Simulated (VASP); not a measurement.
Level of theory: PBEsol GGA, VASP's PBE PAW potentials (set 64) (plane waves; VASP).

VASP ran on this input.

### INCAR
```
LREAL = .FALSE.
ENCUT = 300
EDIFF = 1E-6   # SCF stop (eV)
LASPH = .TRUE.   # aspherical one-centre terms
LCHARG = .FALSE.
GGA = PS   # PBEsol
LMAXMIX = 4   # l cut-off of mixed one-centre charges
ISIF = 2   # forces and stress, cell fixed
ALGO = Normal
PREC = Accurate
LWAVE = .FALSE.
NELM = 100
SIGMA = 0.01   # width (eV)
ISMEAR = 0
SYSTEM = Cd(GaSe2)2
```

File KPOINTS:
```
Automatic mesh
0
Gamma
3 3 3
0 0 0
```

**POSCAR**
```
Cd(GaSe2)2
1
   -2.8564530000     2.8564530000     5.3393580000
    2.8564530000    -2.8564530000     5.3393580000
    2.8564530000     2.8564530000    -5.3393580000
Cd Ga Se
1 2 4
Direct
  0.0055430000   0.0015230000   0.0001770000
  0.2618070000   0.7548490000   0.5109070000
  0.4955260000   0.5024400000   0.0039710000
  0.8695400000   0.4021150000   0.9987520000
  0.5888060000   0.5818080000   0.4483360000
  0.4086720000   0.8758860000   0.0107910000
  0.1201050000   0.1313790000   0.5270660000
```

POTCAR, in this order: Cd Ga_d Se (PBE.64 set). Program: vasp_std.

The resulting files:

### OUTCAR
```
 ion  position               nearest neighbor table
   1  0.006  0.002  0.000-   6 2.57   4 2.59   7 2.61   5 2.70
   2  0.262  0.755  0.511-   5 2.34   6 2.37   7 2.40   4 2.42
   3  0.496  0.502  0.004-   5 2.31   6 2.39   7 2.40   4 2.43
   4  0.870  0.402  0.999-   2 2.42   3 2.43   1 2.59
   5  0.589  0.582  0.448-   3 2.31   2 2.34   1 2.70
   6  0.409  0.876  0.011-   2 2.37   3 2.39   1 2.57
   7  0.120  0.131  0.527-   2 2.40   3 2.40   1 2.61
  LATTYP: Found a body centered tetragonal cell.
 ALAT       =     5.7129060000
 C/A-ratio  =     1.8692266248
 Subroutine PRICEL returns:
 Original cell was already a primitive cell.
 Subroutine GETGRP returns: Found  1 space group operations
The static configuration has the point symmetry C_1 .
The dynamic configuration has the point symmetry C_1 .
 Subroutine INISYM returns: Found  1 space group operations
 Subroutine IBZKPT returns following result:
 Found     14 irreducible k-points:

 Following reciprocal coordinates:
            Coordinates               Weight
  0.000000  0.000000  0.000000      1.000000
  0.333333  0.000000 -0.000000      2.000000
  0.000000  0.333333 -0.000000      2.000000
  0.000000  0.333333 -0.333333      2.000000
  0.333333  0.000000 -0.333333      2.000000
  0.333333  0.333333 -0.000000      2.000000
 -0.000000 -0.333333 -0.333333      2.000000
  0.333333  0.333333  0.333333      2.000000
 -0.333333 -0.000000 -0.333333      2.000000
 -0.333333  0.333333  0.000000      2.000000
  0.000000  0.000000 -0.333333      2.000000
 -0.333333  0.333333  0.333333      2.000000
 -0.333333  0.333333 -0.333333      2.000000
 -0.333333 -0.333333  0.333333      2.000000
   k-points           NKPTS =     14   k-points in BZ     NKDIM =     14   number of bands    NBANDS=     37
   number of dos      NEDOS =    301   number of ions     NIONS =      7
   total plane-waves  NPLWV =  64000
   dimension x,y,z NGX =    40 NGY =   40 NGZ =   40
...
```

File OSZICAR:
```
       N       E                     dE             d eps       ncg     rms          rms(c)
DAV:   1     0.456548020299E+03    0.45655E+03   -0.21205E+04  1116   0.145E+03
DAV:   2     0.322209540801E+02   -0.42433E+03   -0.40841E+03  1180   0.427E+02
DAV:   3    -0.254197079107E+02   -0.57641E+02   -0.56178E+02  1186   0.131E+02
DAV:   4    -0.281965077849E+02   -0.27768E+01   -0.27617E+01  1315   0.318E+01
DAV:   5    -0.282487496744E+02   -0.52242E-01   -0.52183E-01  1187   0.402E+00    0.914E+00
DAV:   6    -0.273358460008E+02    0.91290E+00   -0.17366E+00  1436   0.230E+01    0.693E+00
DAV:   7    -0.272528852129E+02    0.82961E-01   -0.10660E+00  1259   0.610E+00    0.268E+00
DAV:   8    -0.272500624327E+02    0.28228E-02   -0.21580E-01  1239   0.536E+00    0.749E-01
DAV:   9    -0.272471443566E+02    0.29181E-02   -0.20644E-02  1339   0.212E+00    0.206E-01
DAV:  10    -0.272475607763E+02   -0.41642E-03   -0.40202E-03  1196   0.393E-01    0.779E-02
DAV:  11    -0.272475537268E+02    0.70495E-05   -0.77712E-04  1307   0.381E-01    0.419E-02
DAV:  12    -0.272475859078E+02   -0.32181E-04   -0.13138E-04  1309   0.166E-01    0.181E-02
DAV:  13    -0.272475837460E+02    0.21617E-05   -0.23582E-05  1352   0.864E-02    0.121E-02
DAV:  14    -0.272475827796E+02    0.96645E-06   -0.10724E-05  1290   0.510E-02    0.480E-03
DAV:  15    -0.272475829271E+02   -0.14755E-06   -0.25150E-06   799   0.166E-02
   1 F= -.27247583E+02 E0= -.27247583E+02  d E =-.184587E-12
```

### OUTCAR
```
------------------------ aborting loop because EDIFF is reached ----------------------------------------
  FORCE on cell =-STRESS in cart. coord.  units (eV):
  Direction    XX          YY          ZZ          XY          YZ          ZX
  --------------------------------------------------------------------------------------
  Total        2.8893892      3.0211166      2.6548986     -0.1254000     -0.8635330     -1.1849442
  in kB       26.5652210     27.7763301     24.4092995     -1.1529349     -7.9393752    -10.8944495
  external PRESSURE =      26.2502836 kB  Pullay stress =       0.0000000 kB
  volume of cell :      174.26
      direct lattice vectors                 reciprocal lattice vectors
    -2.856453000  2.856453000  5.339358000     0.000000000  0.175042264  0.093644217
     2.856453000 -2.856453000  5.339358000     0.175042264  0.000000000  0.093644217
     2.856453000  2.856453000 -5.339358000     0.175042264  0.175042264  0.000000000
  FREE ENERGIE OF THE ION-ELECTRON SYSTEM (eV)
  ---------------------------------------------------
  free  energy   TOTEN  =       -27.2475829271 eV

  energy  without entropy=      -27.2475829271  energy(sigma->0) =      -27.24758293
```
(Selected blocks of OUTCAR.)

At this cut-off the stress carries a Pulay error, which pulls relaxed volumes low.

The structure comes from a computed database's CdGa2Se4 entry (I-4); how it stands against other phases isn't given here. The cell was not relaxed at this level, atoms are displaced from their ideal sites. The k-mesh is coarse (spacing up to 0.52 per Å, 2π included), so the numbers may not be converged in it.
